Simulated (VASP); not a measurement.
# LuB2Ru3 (P6/mmm) in VASP: single point with r2SCAN

Aim: the single point of LuB2Ru3 with r2SCAN.

All numbers are computed with VASP 6.6.1; they aren't measurements. Logs are shortened: lines on timing, memory, paths and dates and some standing lists are left out, and cuts for length are marked.

### Step 1. The cell of the first run

Symmetry: P6/mmm, No. 191, hexagonal system. The conventional cell has a = 5.443 Å, b = 5.443 Å, c = 3.006 Å, α = 90.00°, β = 90.00°, γ = 120.00°. B (site symmetry -6m2) has 6 Ru at 2.17 Å within 2.9 Å. Ru (site symmetry mmm) has 4 B at 2.17 Å and 4 Ru at 2.72 Å within 2.9 Å. Within 4.0 Å of Lu (site symmetry 6/mmm) lie 2 Lu at 3.01 Å and 12 Ru at 3.11 Å and 6 B at 3.14 Å.

### Step 2. Single point, r2SCAN

The input, POSCAR:

```
LuB2Ru3
1.0
    5.4426227444      0.0000002913      0.0000000000
   -2.7213116245      4.7134494142      0.0000000000
    0.0000000000      0.0000000000      3.0061294445
B Ru Lu
2 3 1
Direct
    0.3333333333      0.6666666667      0.0000000000
    0.6666666667      0.3333333333      0.0000000000
    0.5000000000      0.0000000000      0.5000000000
    0.5000000000      0.5000000000      0.5000000000
    0.0000000000      0.5000000000      0.5000000000
    0.0000000000      0.0000000000      0.0000000000
```

The input, INCAR.step1:

```
ALGO = Normal
EDIFF = 1E-4
ENCUT = 520
GGA = PE
ISMEAR = -1
LASPH = True
LCHARG = False
LREAL = False
LWAVE = True
NBANDS = 46
NELM = 80
PREC = Accurate
SIGMA = 0.1
```

The input, INCAR.step2:

```
ALGO = Normal
EDIFF = 1E-6
ENCUT = 520
ISIF = 2
ISMEAR = -1
ISTART = 1
LASPH = True
LCHARG = True
LELF = True
LMIXTAU = True
LREAL = False
LVHAR = True
LWAVE = False
METAGGA = R2SCAN
NBANDS = 46
NELM = 80
PREC = Accurate
SIGMA = 0.1
```

The input, KPOINTS:

```
k-points
0
Gamma
  7 7 11
```

Potentials or basis: VASP PAW PBE potentials, release 64 (B, Ru_pv, Lu).

Launch:

```bash
cat potpaw_PBE.64/B/POTCAR potpaw_PBE.64/Ru_pv/POTCAR potpaw_PBE.64/Lu/POTCAR > POTCAR
cp INCAR.step1 INCAR
mpirun -np 1 vasp_std > vasp.out
cp INCAR.step2 INCAR
mpirun -np 1 vasp_std > vasp.out
```

OUTCAR:

```text
EDIFF = 1E-6
   ENCUT = 520
   ISIF = 2
   ISMEAR = -1
   ISTART = 1
   LASPH = True
   LREAL = False
   METAGGA = R2SCAN
   NELM = 80
   PREC = Accurate

 ion  position               nearest neighbor table
   1  0.333  0.667  0.000-   5 2.17   5 2.17   3 2.17   3 2.17   4 2.17   4 2.17
   2  0.667  0.333  0.000-   5 2.17   5 2.17   3 2.17   3 2.17   4 2.17   4 2.17
   3  0.500  0.000  0.500-   1 2.17   2 2.17   1 2.17   2 2.17   5 2.72   5 2.72   4 2.72   4 2.72
                             6 3.11   6 3.11   6 3.11   6 3.11
   4  0.500  0.500  0.500-   1 2.17   2 2.17   1 2.17   2 2.17   5 2.72   5 2.72   3 2.72   3 2.72
                             6 3.11   6 3.11   6 3.11   6 3.11
   5  0.000  0.500  0.500-   1 2.17   2 2.17   1 2.17   2 2.17   3 2.72   3 2.72   4 2.72   4 2.72
                             6 3.11   6 3.11   6 3.11   6 3.11
   6  0.000  0.000  0.000-   4 3.11   4 3.11   4 3.11   4 3.11   3 3.11   3 3.11   3 3.11   3 3.11
                             5 3.11   5 3.11   5 3.11   5 3.11

  LATTYP: Found a hexagonal cell.
 ALAT       =     5.4426227444
 C/A-ratio  =     0.5523310333

  Lattice vectors:

 A1 = (   5.4426227444,   0.0000002913,   0.0000000000)
 A2 = (  -2.7213116245,   4.7134494142,   0.0000000000)
 A3 = (   0.0000000000,   0.0000000000,   3.0061294445)

Analysis of symmetry for initial positions (statically):
=====================================================================
 Subroutine PRICEL returns:
 Original cell was already a primitive cell.

 Routine SETGRP: Setting up the symmetry group for a
 hexagonal supercell.

 Subroutine GETGRP returns: Found 24 space group operations
 (whereof 24 operations were pure point group operations)
 out of a pool of 24 trial point group operations.

The static configuration has the point symmetry D_6h.

Analysis of symmetry for dynamics (positions and initial velocities):
=====================================================================
 Subroutine PRICEL returns:
 Original cell was already a primitive cell.

 Routine SETGRP: Setting up the symmetry group for a
 hexagonal supercell.

 Subroutine GETGRP returns: Found 24 space group operations
 (whereof 24 operations were pure point group operations)
 out of a pool of 24 trial point group operations.

The dynamic configuration has the point symmetry D_6h.

 Subroutine INISYM returns: Found 24 space group operations
 (whereof 24 operations are pure point group operations),
 and found     1 'primitive' translations

----------------------------------------------------------------------------------------

                                     Primitive cell

  volume of cell :      77.1178

  direct lattice vectors                    reciprocal lattice vectors
     5.442622744  0.000000291  0.000000000     0.183734941  0.106079431  0.000000000
    -2.721311625  4.713449414  0.000000000    -0.000000011  0.212158842  0.000000000
     0.000000000  0.000000000  3.006129444     0.000000000  0.000000000  0.332653673

  length of vectors
     5.442622744  5.442622744  3.006129444     0.212158842  0.212158842  0.332653673

  position of ions in fractional coordinates (direct lattice)
     0.333333333  0.666666667  0.000000000
     0.666666667  0.333333333  0.000000000
     0.500000000  0.000000000  0.500000000
     0.500000000  0.500000000  0.500000000
     0.000000000  0.500000000  0.500000000
     0.000000000  0.000000000  0.000000000

  ion indices of the primitive-cell ions
   primitive index   ion index
                 1           1
                 2           2
                 3           3
                 4           4
                 5           5
                 6           6

----------------------------------------------------------------------------------------

 KPOINTS: k-points

Automatic generation of k-mesh.
 Grid dimensions read from file:
 generate k-points for:    7    7   11

 Generating k-lattice:

  Cartesian coordinates                     Fractional coordinates (reciprocal lattice)
     0.026247849  0.015154204  0.000000000     0.142857143  0.000000000  0.000000000
    -0.000000002  0.030308406  0.000000000    -0.000000000  0.142857143  0.000000000
     0.000000000  0.000000000  0.030241243     0.000000000  0.000000000  0.090909091

  Length of vectors
     0.030308406  0.030308406  0.030241243

  Shift w.r.t. Gamma in fractional coordinates (k-lattice)
     0.000000000  0.000000000  0.000000000

 Subroutine IBZKPT returns following result:
 ===========================================

 Found     48 irreducible k-points:

 Following reciprocal coordinates:
            Coordinates               Weight
  0.000000  0.000000  0.000000      1.000000
  0.142857 -0.000000  0.000000      6.000000
  0.285714  0.000000  0.000000      6.000000
  0.428571 -0.000000  0.000000      6.000000
  0.142857  0.142857  0.000000      6.000000
  0.285714  0.142857  0.000000     12.000000
[... 16 lines left out ...]
  0.428571  0.142857  0.181818     12.000000
  0.285714  0.285714  0.181818     12.000000
 [... further k-points ...]
   k-points           NKPTS =     48   k-points in BZ     NKDIM =     48   number of bands    NBANDS=     46
   number of dos      NEDOS =    301   number of ions     NIONS =      6
   total plane-waves  NPLWV =  38400
   dimension x,y,z NGX =    40 NGY =   40 NGZ =   24
   dimension x,y,z NGXF=    80 NGYF=   80 NGZF=   48
   ions per type =               2   3   1
   NGX,Y,Z   is equivalent  to a cutoff of  12.22, 12.22, 13.27 a.u.
   NGXF,Y,Z  is equivalent  to a cutoff of  24.44, 24.44, 26.55 a.u.
 SYSTEM =  unknown system
   PREC   = accura    normal or accurate (medium, high low for compatibility)
   ISTART =      1    job   : 0-new  1-cont  2-samecut
   ICHARG =      0    charge: 1-file 2-atom 10-const
   ISPIN  =      1    spin polarized calculation?
   LNONCOLLINEAR =      F non collinear calculations
   LSORBIT =      F    spin-orbit coupling
   LASPH  =      T    aspherical Exc in radial PAW
   ENCUT  =  520.0 eV  38.22 Ry    6.18 a.u.  10.12 10.12  5.59*2*pi/ulx,y,z
   NELM   =     80;   NELMIN=  2; NELMDL=  0     # of ELM steps
   EDIFF  = 0.1E-05   stopping-criterion for ELM
   LREAL  =      F    real-space projection
   EDIFFG = 0.1E-04   stopping-criterion for IOM
   NSW    =      0    number of steps for IOM
   IBRION =     -1    ionic relax: 0-MD 1-quasi-New 2-CG
   NFREE  =      0    steps in history (QN), initial steepest desc. (CG)
   ISIF   =      2    stress and relaxation
   ISYM   =      2    0-nonsym 1-usesym 2-fastsym
   POTIM  = 0.5000    time-step for ionic-motion
   TEBEG  =    0.0;   TEEND  =   0.0 temperature during run
   PSTRESS=    0.0 pullay stress
   NELECT =      73.0000    total number of electrons
   NUPDOWN=      -1.0000    fix difference up-down
   EMIN   =  10.00;   EMAX   =-10.00  energy-range for DOS
   EFERMI =   0.00;   METHOD = LEGACY
   ISMEAR =    -1;   SIGMA  =   0.10  broadening in eV -4-tet -1-fermi 0-gaus
   EFERMI_NEDOS =   21; number of points for ismear=-14 and -15
   IALGO  =     38    algorithm
   IMIX   =      4    mixing-type and parameters
     AMIX     =   0.40;   BMIX     =  1.00
     AMIX_MAG =   1.60;   BMIX_MAG =  1.00
  volume/ion in A,a.u.               =      12.85        86.74
  Fermi-wavevector in a.u.,A,eV,Ry     =   1.607426  3.037594 35.154962  2.583817
  Thomas-Fermi vector in A             =   2.703456
   LORBIT       =      0    0 simple, 1 ext, 2 COOP (PROOUT), +10 PAW based schemes
   METAGGA = R2SCAN    functional components
   LHFCALC =     F    Hartree Fock is set to
   AEXX    =    0.0000 exact exchange contribution
   IVDW    =     0    specifies the selected vdW correction
   LEPSILON=     F    determine dielectric tensor
   LRPA    =     F    only Hartree local field effects (RPA)
 non-spin polarized calculation
  energy-cutoff  :      520.00
  volume of cell :       77.12
 maximum number of plane-waves:      2093
   NGX = 21   NGY = 21   NGZ = 11

 number of electron      72.9999969 magnetization

 Free energy of the ion-electron system (eV)
  ---------------------------------------------------
  ext. energy  EPLUGINS =         0.00000000
  ---------------------------------------------------
  free energy    TOTEN  =      -132.14938532 eV

  energy without entropy =     -132.03613643  energy(sigma->0) =     -132.09276088

 E-fermi :   8.5449     XC(G=0): -14.2523

 val. band max:        8.4944501222   @ k =   0.1429  -0.0000   0.1818
 cond. band min:       8.5500000102   @ k =   0.1429   0.1429   0.0000
 fundamental gap:      0.0555498880
 Fermi energy:         8.5448733474

 k-point     1 :       0.0000    0.0000    0.0000
  band No.  band energies     occupation
      1     -48.8561      2.00000
      2     -35.8761      2.00000
      3     -35.3395      2.00000
      4     -35.3395      2.00000
      5     -35.1888      2.00000
      6     -35.0936      2.00000
[... 38 lines left out ...]
     45      14.8232      0.00000
     46      15.6722      0.00000

 k-point     2 :       0.1429   -0.0000    0.0000
  band No.  band energies     occupation
      1     -48.8561      2.00000
      2     -35.8483      2.00000
      3     -35.3489      2.00000
      4     -35.3249      2.00000
      5     -35.1847      2.00000
      6     -35.0978      2.00000
[... 38 lines left out ...]
     45      14.5803      0.00000
     46      15.4889      0.00000

 k-point     3 :       0.2857    0.0000    0.0000
  band No.  band energies     occupation
      1     -48.8563      2.00000
      2     -35.7747      2.00000
      3     -35.3810      2.00000
      4     -35.2882      2.00000
      5     -35.1735      2.00000
      6     -35.1092      2.00000
[... 38 lines left out ...]
     45      14.1458      0.00000
     46      15.1683      0.00000

 k-point     4 :       0.4286   -0.0000    0.0000
  band No.  band energies     occupation
      1     -48.8563      2.00000
      2     -35.6935      2.00000
      3     -35.4295      2.00000
      4     -35.2523      2.00000
      5     -35.1601      2.00000
      6     -35.1227      2.00000
[... 920 lines left out ...]
     45      14.0471      0.00000
     46      14.8590      0.00000

 k-point    23 :       0.4286    0.1429    0.1818
  band No.  band energies     occupation
      1     -48.8385      2.00000
      2     -35.6462      2.00000
      3     -35.4612      2.00000
      4     -35.2263      2.00000
      5     -35.2205      2.00000
      6     -35.1937      2.00000
[... 38 lines left out ...]
     45      14.0295      0.00000
     46      14.8100      0.00000

 k-point    24 :       0.2857    0.2857    0.1818
  band No.  band energies     occupation
      1     -48.8385      2.00000
      2     -35.6144      2.00000
      3     -35.4980      2.00000
      4     -35.2164      2.00000
      5     -35.2145      2.00000
      6     -35.1978      2.00000
[... 38 lines left out ...]
     45      14.0829      0.00000
     46      14.4788      0.00000

 [... further k-points ...]
[... 5 lines left out ...]
  --------------------------------------------------------------------------------------
  -------------------------------------------------------------------------------------
  Total        0.3573843      0.3573843      0.2906105     -0.0000000      0.0000000      0.0000000
  in kB        7.4249118      7.4249118      6.0376391     -0.0000000      0.0000000      0.0000000
  external PRESSURE =       6.9624876 kB  Pullay stress =       0.0000000 kB

 VOLUME and BASIS-vectors are now :
 -----------------------------------------------------------------------------
  energy-cutoff  :      520.00
  volume of cell :       77.12
      direct lattice vectors                 reciprocal lattice vectors
     5.442622744  0.000000291  0.000000000     0.183734941  0.106079431  0.000000000
    -2.721311625  4.713449414  0.000000000    -0.000000011  0.212158842  0.000000000
     0.000000000  0.000000000  3.006129444     0.000000000  0.000000000  0.332653673

 POSITION                                       TOTAL-FORCE (eV/Angst)
 -----------------------------------------------------------------------------------
     -0.00000      3.14230      0.00000         0.000000     -0.000000      0.000000
      2.72131      1.57115      0.00000        -0.000000      0.000000     -0.000000
      2.72131      0.00000      1.50306         0.000000      0.000000      0.000000
      1.36066      2.35672      1.50306         0.000000      0.000000      0.000000
     -1.36066      2.35672      1.50306         0.000000      0.000000      0.000000
      0.00000      0.00000      0.00000         0.000000      0.000000      0.000000
 -----------------------------------------------------------------------------------
    total drift:                               -0.000000      0.000000     -0.000000

  FREE ENERGIE OF THE ION-ELECTRON SYSTEM (eV)
  ---------------------------------------------------
  free  energy   TOTEN  =      -132.1493853217 eV

  energy  without entropy=     -132.0361364340  energy(sigma->0) =     -132.09276088
```

It took 6.7 min on 1 thread of Intel Xeon Platinum 8375C at 2.90GHz (Ice Lake), shared host; peak memory 0.31 GiB.

Results:

```
Free energy : -132.1494 eV
Pressure    : 0.7 GPa
```

Levels at points of the mesh, in eV from the Fermi level:
```
           k point  band 33  band 34  band 35  band 36  band 37  band 38  band 39  band 40
(0.00, 0.00, 0.00)    -0.81    -0.76    -0.76     0.12     0.12     0.44     1.53     2.20
```

Caveat: the PAW data sets were made with another functional, which shifts forces and pressure a little; spin-orbit coupling is left out, which moves the levels of the heavy elements.
